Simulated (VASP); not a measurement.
An input for the unnamed code (written as the equivalent of a VASP run, and not itself run):

Unnamed-code input:
```yaml
crystal:
  lattice:
    - [0.0000000, 2.7050000, 2.7050000]
    - [2.7050000, 0.0000000, 2.7050000]
    - [2.7050000, 2.7050000, 0.0000000]
  atoms:
    - { symbol: Cu, position: [0.0000000, 0.0000000, 0.0000000] }
    - { symbol: Cl, position: [0.2500000, 0.2500000, 0.2500000] }
kpoints:
  mp_grid: { grid: [8, 8, 8] }
hamiltonian:
  xc: r2scan
  pseudopotentials: { kind: paw }
scf:
  occupations: { method: gaussian, width: 0.05 }
  max_iter: 100
relax:
  max_steps: 60
  f_tol: 0.01
  cell: {}
output: { forces: true, stress: true, eigenvalues: true }
```

Write the VASP files for the same calculation (r2SCAN).

This is not unique; one that fits is 
KPOINTS:
```
kpoints
0
Gamma
 8 8 8
0 0 0
```

**POSCAR**
```
CuCl
1
    0.0000000000     2.7050000000     2.7050000000
    2.7050000000     0.0000000000     2.7050000000
    2.7050000000     2.7050000000     0.0000000000
Cu Cl
1 1
Direct
  0.0000000000   0.0000000000   0.0000000000
  0.2500000000   0.2500000000   0.2500000000
```

INCAR:
```
ALGO = Normal
EDIFF = 1E-6
EDIFFG = -0.01
ENCUT = 520
IBRION = 2
ISIF = 3
ISMEAR = 0
LASPH = .TRUE.
LCHARG = .FALSE.
LMAXMIX = 4
LMIXTAU = .TRUE.
LREAL = .FALSE.
LWAVE = .FALSE.
METAGGA = R2SCAN
NELM = 100
NSW = 60
PREC = Accurate
SIGMA = 0.05
SYSTEM = CuCl
```

POTCAR, in this order: Cu Cl (PBE.64 set). Program: vasp_std.

What does not carry over: each code has its own PAW files, so the cut-off isn't converted (ENCUT is set for VASP's; basis.ecutwfc is left out, and the unnamed code then takes the one that its files recommend); the unnamed code stops its SCF on the density residual and VASP on the energy change (EDIFF).

The compound is CuCl in the zinc blende structure. This run relaxes it. Symmetry was kept, so distortions that lower it aren't found.
